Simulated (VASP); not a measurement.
# NbTe2 in VASP: further runs

The runs below take NbTe2 through relaxation of the atoms, single point, with PBE+D3(BJ).

Program: VASP 6.6.1. These are calculated values, not measurements. Logs are shortened: lines on timing, memory, paths and dates and some standing lists are left out, and cuts for length are marked.

## (1) The slab as given

The cell holds a slab with vacuum, 3 atoms: a = 3.594 Å, b = 3.594 Å, c = 32.000 Å, α = 90.00°, β = 90.00°, γ = 120.00°.

The cell was built by a generator and needn't be a form met in nature.

## (2) Relaxation of the atoms, PBE+D3(BJ) (biaxial strain +0.070, atoms relaxed)

INCAR reads:

```
SYSTEM = NbTe2
PREC = Accurate
ENCUT = 520
EDIFF = 1E-6
ISMEAR = 0
SIGMA = 0.1
LREAL = .FALSE.
LASPH = .TRUE.
NELM = 100
ALGO = Fast
ISIF = 2
LWAVE = .FALSE.
LCHARG = .FALSE.
LDIPOL = .TRUE.
IDIPOL = 3
DIPOL = 0.5 0.5 0.500
GGA = PE
IVDW = 12
IBRION = 2
NSW = 60
EDIFFG = -0.01
```

KPOINTS reads:

```
Automatic mesh
0
G
  15 15 1
  0 0 0
```

POSCAR reads:

```
NbTe2
1.0
    3.8457962295      0.0000000000      0.0000000000
   -1.9228981148      3.3305572325      0.0000000000
    0.0000000000      0.0000000000     32.0000000000
Nb Te
1 2
Direct
    0.0000000000      0.0000000000      0.5000000000
    0.3333333333      0.6666666667      0.5586399653
    0.6666666667      0.3333333333      0.4413600347
```

Potentials or basis: VASP PAW PBE potentials, release 64 (Nb_sv, Te).

Run with:

```
> cat potpaw_PBE.64/Nb_sv/POTCAR potpaw_PBE.64/Te/POTCAR > POTCAR
> mpirun -np 1 vasp_std > vasp.out
```

OUTCAR:

```text
SYSTEM = NbTe2
   PREC = Accurate
   ENCUT = 520
   EDIFF = 1E-6
   ISMEAR = 0
   LREAL = .FALSE.
   LASPH = .TRUE.
   NELM = 100
   ISIF = 2
   GGA = PE
   IVDW = 12
   IBRION = 2
   NSW = 60
   EDIFFG = -0.01
 IVDW          = 12

 ion  position               nearest neighbor table
   1  0.000  0.000  0.500-   2 2.91   3 2.91   3 2.91   2 2.91   3 2.91   2 2.91
   2  0.333  0.667  0.559-   1 2.91   1 2.91   1 2.91
   3  0.667  0.333  0.441-   1 2.91   1 2.91   1 2.91

  LATTYP: Found a hexagonal cell.
 ALAT       =     3.8457962295
 C/A-ratio  =     8.3207736683

  Lattice vectors:

 A1 = (   3.8457962295,   0.0000000000,   0.0000000000)
 A2 = (  -1.9228981148,   3.3305572325,   0.0000000000)
 A3 = (   0.0000000000,   0.0000000000,  32.0000000000)

Analysis of symmetry for initial positions (statically):
=====================================================================
 Subroutine PRICEL returns:
 Original cell was already a primitive cell.

 Routine SETGRP: Setting up the symmetry group for a
 hexagonal supercell.

 Subroutine GETGRP returns: Found 12 space group operations
 (whereof 12 operations were pure point group operations)
 out of a pool of 24 trial point group operations.

The static configuration has the point symmetry D_3d.

Analysis of symmetry for dynamics (positions and initial velocities):
=====================================================================
 Subroutine PRICEL returns:
 Original cell was already a primitive cell.

 Routine SETGRP: Setting up the symmetry group for a
 hexagonal supercell.

 Subroutine GETGRP returns: Found 12 space group operations
 (whereof 12 operations were pure point group operations)
 out of a pool of 24 trial point group operations.

The dynamic configuration has the point symmetry D_3d.

 Subroutine INISYM returns: Found 12 space group operations
 (whereof 12 operations are pure point group operations),
 and found     1 'primitive' translations

----------------------------------------------------------------------------------------

                                     Primitive cell

  volume of cell :     409.8766

  direct lattice vectors                    reciprocal lattice vectors
     3.845796229  0.000000000  0.000000000     0.260024177  0.150125029  0.000000000
    -1.922898115  3.330557232  0.000000000     0.000000000  0.300250057  0.000000000
     0.000000000  0.000000000 32.000000000     0.000000000  0.000000000  0.031250000

  length of vectors
     3.845796229  3.845796230 32.000000000     0.300250057  0.300250057  0.031250000

[... 100 lines left out ...]
   IMIX   =      4    mixing-type and parameters
     AMIX     =   0.40;   BMIX     =  1.00
     AMIX_MAG =   1.60;   BMIX_MAG =  1.00
  volume/ion in A,a.u.               =     136.63       921.99
  Fermi-wavevector in a.u.,A,eV,Ry     =   0.644422  1.217781  5.650226  0.415280
  Thomas-Fermi vector in A             =   1.711745
   LORBIT       =      0    0 simple, 1 ext, 2 COOP (PROOUT), +10 PAW based schemes
   GGA     = PE    functional components
   LHFCALC =     F    Hartree Fock is set to
   AEXX    =    0.0000 exact exchange contribution
   IVDW    =    12    specifies the selected vdW correction
   LEPSILON=     F    determine dielectric tensor
   LRPA    =     F    only Hartree local field effects (RPA)
 conjugate gradient relaxation of ions
 non-spin polarized calculation
 RMM-DIIS sequential band-by-band and
 Gauss-broadening in eV      SIGMA  =   0.10
  energy-cutoff  :      520.00
  volume of cell :      409.88
 maximum number of plane-waves:     11127
 NGX is ok and might be reduce to    30
   NGX = 15   NGY = 15   NGZ =119

--------------------------------------- Ionic step        1  -------------------------------------------

 number of electron      25.0000002 magnetization

 Free energy of the ion-electron system (eV)
  ---------------------------------------------------
  ext. energy  EPLUGINS =         0.00000000
  ---------------------------------------------------
  free energy    TOTEN  =       -17.54768144 eV

  energy without entropy =      -17.53164103  energy(sigma->0) =      -17.53966124

------------------------ aborting loop because EDIFF is reached ----------------------------------------

 Edisp (eV)   -1.03814

 E8    (eV) :    -0.5138
[... 73 lines left out ...]
--------------------------------------- Ionic step        3  -------------------------------------------

 number of electron      25.0000000 magnetization

 dipolmoment           0.000000      0.000000     -0.000000 electrons x Angstroem

------------------------ aborting loop because EDIFF is reached ----------------------------------------

 Edisp (eV)   -1.06411

 E8    (eV) :    -0.5274
[... 32 lines left out ...]
--------------------------------------- Ionic step        4  -------------------------------------------

 number of electron      25.0000000 magnetization

 dipolmoment           0.000000      0.000000      0.000000 electrons x Angstroem

 Free energy of the ion-electron system (eV)
  ---------------------------------------------------
  ext. energy  EPLUGINS =         0.00000000
  ---------------------------------------------------
  free energy    TOTEN  =       -17.64354258 eV

  energy without entropy =      -17.62683553  energy(sigma->0) =      -17.63518906

 E-fermi :  -2.1937     XC(G=0):  -2.4171

 val. band max:       -2.2266867633   @ k =   0.1333   0.0667   0.0000
 cond. band min:      -2.1723866220   @ k =   0.1333   0.1333   0.0000
 fundamental gap:      0.0543001413
 Fermi energy:        -2.1936967793

 k-point     1 :       0.0000    0.0000    0.0000
  band No.  band energies     occupation
      1     -57.7894      2.00000
      2     -33.8454      2.00000
      3     -33.8454      2.00000
      4     -33.7575      2.00000
      5     -14.2905      2.00000
      6     -13.4153      2.00000
[... 433 lines left out ...]
      3     -33.8822      2.00000
      4     -33.7368      2.00000
      5     -12.8545      2.00000
      6     -12.7222      2.00000
[... 8 lines left out ...]
     15      -0.9556      0.00000
     16       0.2723      0.00000

 [... further k-points ...]

------------------------ aborting loop because EDIFF is reached ----------------------------------------

 vacuum level on the upper side and lower side of the slab       (xc-potential included)        -0.127        -0.127

 Edisp (eV)   -1.06462

 E8    (eV) :    -0.5277

  FORCE on cell =-STRESS in cart. coord.  units (eV):
  Direction    XX          YY          ZZ          XY          YZ          ZX
  --------------------------------------------------------------------------------------
  -------------------------------------------------------------------------------------
  Total      -3.12943    -3.12943     0.01592     0.00000     0.00000     0.00000
  in kB     -12.23273   -12.23273     0.06223     0.00000     0.00000     0.00000
  external pressure =       -8.13 kB  Pullay stress =        0.00 kB
[... 18 lines left out ...]
  FREE ENERGIE OF THE ION-ELECTRON SYSTEM (eV)
  ---------------------------------------------------
  free  energy   TOTEN  =       -18.7081602526 eV

  energy  without entropy=      -18.6914532090  energy(sigma->0) =      -18.69980673

 reached required accuracy - stopping structural energy minimisation

 vacuum level on the upper side and lower side of the slab         2.329         2.329
```

CONTCAR:

```text
NbTe2
   1.00000000000000
     3.8457962294999999    0.0000000000000000    0.0000000000000000
    -1.9228981147999999    3.3305572324999999    0.0000000000000000
     0.0000000000000000    0.0000000000000000   32.0000000000000000
  Nb              Te
     1     2
Direct
     1.0000000000000000    0.0000000000000000    0.5000000000000000
     0.3333333332999970    0.6666666667000030    0.5550395673751984
     0.6666666667000030    0.3333333332999970    0.4449604326248016

  0.00000000E+00  0.00000000E+00  0.00000000E+00
  0.00000000E+00  0.00000000E+00  0.00000000E+00
  0.00000000E+00  0.00000000E+00  0.00000000E+00
```

Run time: 9.5 min. Hardware: 1 thread of Intel Xeon 6975P-C (Granite Rapids), shared host; peak memory 0.67 GiB.

What came out:

```yaml
Free_energy: -18.7082 eV
Energy_gained_by_relaxing: 40.8 meV/atom
Ionic_steps: 4
Largest_force_after_relaxing: 0.009 eV/Å
Band_gap_on_the_k_mesh: none (metal or under the smearing width)
Dispersion_energy_per_atom: -0.355 eV
```

Forces in eV/Å, atoms in the order of the input:
```
Nb   0.000  0.000  0.000
Te   0.000  0.000  0.009
Te   0.000  0.000 -0.009
```

Step by step:
```tsv
step	energy change (eV)	largest force (eV/Å)	pressure (GPa)
1	0.0000	1.0312	-1.76
2	-0.0820	0.6094	-1.37
3	-0.1223	0.0136	-0.83
4	-0.1223	0.0086	-0.81
```

Final structure:
```yaml
crystal:
  lattice:
    - [3.84580, 0.00000, 0.00000]
    - [-1.92290, 3.33056, 0.00000]
    - [0.00000, 0.00000, 32.00000]
  atoms:
    - { symbol: Nb, position: [0.00000, 0.00000, 0.50000] }
    - { symbol: Te, position: [0.33333, 0.66667, 0.55504] }
    - { symbol: Te, position: [0.66667, 0.33333, 0.44496] }
```

## (3) Single point, PBE+D3(BJ) (biaxial strain +0.020, atoms relaxed)

INCAR reads:

```
PREC = Accurate ; ENCUT = 520
EDIFF = 1E-6 ; ISMEAR = 0
SIGMA = 0.1 ; LREAL = False
LASPH = True ; NELM = 100
ALGO = Fast ; ISIF = 2
LWAVE = False ; LCHARG = False
LDIPOL = True ; IDIPOL = 3
DIPOL = 0.5 0.5 0.500 ; GGA = PE
IVDW = 12 ; NBANDS = 20
```

KPOINTS reads:

```
Automatic mesh
0
Gamma
  15 15 1
```

POSCAR reads:

```
NbTe2
1.0
    3.6660861253      0.0000000000      0.0000000000
   -1.8330430627      3.1749237170      0.0000000000
    0.0000000000      0.0000000000     32.0000000000
Nb Te
1 2
Direct
    0.0000000000      0.0000000000      0.5000000000
    0.3333333333      0.6666666667      0.5576014912
    0.6666666667      0.3333333333      0.4423985088
```

Potentials or basis: VASP PAW PBE potentials, release 64 (Nb_sv, Te).

Run with:

```
> cat potpaw_PBE.64/Nb_sv/POTCAR potpaw_PBE.64/Te/POTCAR > POTCAR
> mpirun -np 1 vasp_std > vasp.out
```

Wall time 3.5 min (1 thread of Intel Xeon 6975P-C (Granite Rapids), shared host); peak memory 0.58 GiB.

It converged, with:

| Property | Result |
| --- | --- |
| Free energy | -18.9085 eV |
| Largest force | 0.007 eV/Å |
| Band gap on the k mesh | none (metal or under the smearing width) |
| Dispersion energy per atom | -0.384 eV |

Forces in eV/Å, atoms in the order of the input:
```
Nb   0.000  0.000  0.000
Te   0.000  0.000 -0.007
Te   0.000  0.000  0.007
```

Levels at points of the mesh, in eV from the Fermi level:
```tsv
k point	band 11	band 12	band 13	band 14	band 15	band 16
(0.00, 0.00, 0.00)	-0.16	0.13	0.13	1.15	1.15	3.80
```

## (4) Single point, PBE+D3(BJ)

INCAR reads:

```
SYSTEM = NbTe2
PREC = Accurate ; ENCUT = 520
EDIFF = 1E-6 ; ISMEAR = 0
SIGMA = 0.1 ; LREAL = .FALSE.
LASPH = .TRUE. ; NELM = 100
ALGO = Fast ; ISIF = 2
LWAVE = .FALSE. ; LCHARG = .FALSE.
LDIPOL = .TRUE. ; IDIPOL = 3
DIPOL = 0.5 0.5 0.500 ; GGA = PE
IVDW = 12 ; NBANDS = 20
```

KPOINTS reads:

```
Automatic mesh
0
G
  15 15 1
  0 0 0
```

POSCAR reads:

```
NbTe2
1.0
    3.5942020837      0.0000000000      0.0000000000
   -1.7971010419      3.1126703108      0.0000000000
    0.0000000000      0.0000000000     32.0000000000
Nb Te
1 2
Direct
    0.0000000000      0.0000000000      0.5000000000
    0.3333333333      0.6666666667      0.5586399653
    0.6666666667      0.3333333333      0.4413600347
```

Run with:

```
> cat potpaw_PBE.64/Nb_sv/POTCAR potpaw_PBE.64/Te/POTCAR > POTCAR
> mpirun -np 1 vasp_std > vasp.out
```

It took 5 min on 1 thread of Intel Xeon Platinum 8488C (Sapphire Rapids), shared host; peak memory 0.56 GiB.

The run converged. Its results:

```
Free energy                : -18.9300 eV
Largest force              : 0.008 eV/Å
Band gap on the k mesh     : none (metal or under the smearing width)
Dispersion energy per atom : -0.396 eV
```

Forces on the atoms (eV/Å):
```
Nb   0.000  0.000  0.000
Te   0.000  0.000 -0.008
Te   0.000  0.000  0.008
```

Levels at points of the mesh, in eV from the Fermi level:
```tsv
k point	band 9	band 10	band 11	band 12	band 13	band 14	band 15	band 16	band 17	band 18
(0.00, 0.00, 0.00)	-1.81	-1.81	-0.33	0.22	0.22	1.42	1.42	3.91	3.94	4.10
```

## (5) Summary

| task | cell | gap on the mesh (eV) | largest force (eV/Å) |
| --- | --- | --- | --- |
| relaxation of the atoms | atoms relaxed from: biaxial strain +0.070, atoms relaxed | none | 0.01 |
| single point | biaxial strain +0.020, atoms relaxed | none | 0.01 |
| single point | as given | none | 0.01 |

Alike in all rows: level PBE+D3(BJ); potentials or basis VASP PAW PBE potentials, release 64 (Nb_sv, Te); no spin polarisation; k mesh 15 × 15 × 1; cutoff (eV) 520; smearing gaussian 0.1 eV.

Total energies depend on the potentials used, so only differences within one code and one set of settings carry meaning.
